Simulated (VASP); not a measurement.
A convergence study with VASP on TiO2 (rutile): a few settings are varied, all else stays as given below, so the limit is that of these other settings. The cell's lengths are 1 % over those of the tabulated start and one atom is moved, so it is off equilibrium.

```
CELL_PARAMETERS angstrom
      4.63590     0.00000     0.00000
      0.00000     4.63590     0.00000
      0.00000     0.00000     2.98960
ATOMIC_POSITIONS crystal
  Ti 0.00000 0.00000 0.00000
  Ti 0.50000 0.50000 0.50000
  O  0.30500 0.30500 0.00000
  O  0.80500 0.19500 0.50000
  O  0.19500 0.80500 0.50000
  O  0.70807 0.69500 0.00000
```

All values below come from PBE GGA, VASP's PBE PAW potentials (set 64) (plane waves; VASP). The last row used: ADDGRID = .TRUE., 600 eV cut-off, 6×6×8 Γ-centred mesh, Gaussian smearing of 0.050 eV, potentials Ti_sv O.

Gaps are read on the run's mesh, which can miss a band edge.

```json
[
 {"setting": "ADDGRID = unset, ENCUT = 300, PREC = Low", "E (eV/atom)": "-9.0464", "pressure (GPa)": "-48.64", "largest force (eV/Å)": "0.792", "gap on the mesh (eV)": "1.693", "plane waves": "784"},
 {"setting": "ADDGRID = unset, ENCUT = 300, PREC = Normal", "E (eV/atom)": "-9.0456", "pressure (GPa)": "-48.66", "largest force (eV/Å)": "0.802", "gap on the mesh (eV)": "1.693", "plane waves": "784"},
 {"setting": "ADDGRID = .TRUE., ENCUT = 300, PREC = Normal", "E (eV/atom)": "-9.0456", "pressure (GPa)": "-48.65", "largest force (eV/Å)": "0.802", "gap on the mesh (eV)": "1.693", "plane waves": "784"},
 {"setting": "ADDGRID = unset, ENCUT = 300, PREC = Accurate", "E (eV/atom)": "-9.0414", "pressure (GPa)": "-48.75", "largest force (eV/Å)": "0.792", "gap on the mesh (eV)": "1.692", "plane waves": "784"},
 {"setting": "ADDGRID = .TRUE., ENCUT = 300, PREC = Accurate", "E (eV/atom)": "-9.0414", "pressure (GPa)": "-48.75", "largest force (eV/Å)": "0.792", "gap on the mesh (eV)": "1.692", "plane waves": "784"},
 {"setting": "ADDGRID = unset, ENCUT = 400, PREC = Low", "E (eV/atom)": "-8.9535", "pressure (GPa)": "-7.84", "largest force (eV/Å)": "0.729", "gap on the mesh (eV)": "1.713", "plane waves": "1188"},
 {"setting": "ADDGRID = unset, ENCUT = 400, PREC = Normal", "E (eV/atom)": "-8.9524", "pressure (GPa)": "-7.86", "largest force (eV/Å)": "0.736", "gap on the mesh (eV)": "1.713", "plane waves": "1188"},
 {"setting": "ADDGRID = .TRUE., ENCUT = 400, PREC = Normal", "E (eV/atom)": "-8.9524", "pressure (GPa)": "-7.86", "largest force (eV/Å)": "0.736", "gap on the mesh (eV)": "1.713", "plane waves": "1188"},
 {"setting": "ADDGRID = unset, ENCUT = 400, PREC = Accurate", "E (eV/atom)": "-8.9519", "pressure (GPa)": "-7.91", "largest force (eV/Å)": "0.735", "gap on the mesh (eV)": "1.713", "plane waves": "1188"},
 {"setting": "ADDGRID = .TRUE., ENCUT = 400, PREC = Accurate", "E (eV/atom)": "-8.9519", "pressure (GPa)": "-7.92", "largest force (eV/Å)": "0.735", "gap on the mesh (eV)": "1.713", "plane waves": "1188"},
 {"setting": "ADDGRID = unset, ENCUT = 500, PREC = Low", "E (eV/atom)": "-8.9434", "pressure (GPa)": "-1.45", "largest force (eV/Å)": "0.729", "gap on the mesh (eV)": "1.706", "plane waves": "1648"},
 {"setting": "ADDGRID = unset, ENCUT = 500, PREC = Normal", "E (eV/atom)": "-8.9423", "pressure (GPa)": "-1.47", "largest force (eV/Å)": "0.737", "gap on the mesh (eV)": "1.707", "plane waves": "1648"},
 {"setting": "ADDGRID = .TRUE., ENCUT = 500, PREC = Normal", "E (eV/atom)": "-8.9423", "pressure (GPa)": "-1.48", "largest force (eV/Å)": "0.737", "gap on the mesh (eV)": "1.707", "plane waves": "1648"},
 {"setting": "ADDGRID = unset, ENCUT = 500, PREC = Accurate", "E (eV/atom)": "-8.9422", "pressure (GPa)": "-1.50", "largest force (eV/Å)": "0.737", "gap on the mesh (eV)": "1.707", "plane waves": "1648"},
 {"setting": "ADDGRID = .TRUE., ENCUT = 500, PREC = Accurate", "E (eV/atom)": "-8.9422", "pressure (GPa)": "-1.50", "largest force (eV/Å)": "0.737", "gap on the mesh (eV)": "1.707", "plane waves": "1648"},
 {"setting": "ADDGRID = unset, ENCUT = 600, PREC = Low", "E (eV/atom)": "-8.9446", "pressure (GPa)": "-1.59", "largest force (eV/Å)": "0.730", "gap on the mesh (eV)": "1.707", "plane waves": "2170"},
 {"setting": "ADDGRID = unset, ENCUT = 600, PREC = Normal", "E (eV/atom)": "-8.9435", "pressure (GPa)": "-1.61", "largest force (eV/Å)": "0.737", "gap on the mesh (eV)": "1.708", "plane waves": "2170"},
 {"setting": "ADDGRID = .TRUE., ENCUT = 600, PREC = Normal", "E (eV/atom)": "-8.9436", "pressure (GPa)": "-1.62", "largest force (eV/Å)": "0.737", "gap on the mesh (eV)": "1.708", "plane waves": "2170"},
 {"setting": "ADDGRID = unset, ENCUT = 600, PREC = Accurate", "E (eV/atom)": "-8.9435", "pressure (GPa)": "-1.61", "largest force (eV/Å)": "0.737", "gap on the mesh (eV)": "1.708", "plane waves": "2170"},
 {"setting": "ADDGRID = .TRUE., ENCUT = 600, PREC = Accurate", "E (eV/atom)": "-8.9435", "pressure (GPa)": "-1.61", "largest force (eV/Å)": "0.737", "gap on the mesh (eV)": "1.708", "plane waves": "2170"}
]
```

Left out are rungs that failed or repeat a setting and relaxations that didn't move; long series are thinned to 24 rows.

The compound is TiO2 in the rutile structure. The cell was not relaxed at this level, it is distorted from the ideal structure.
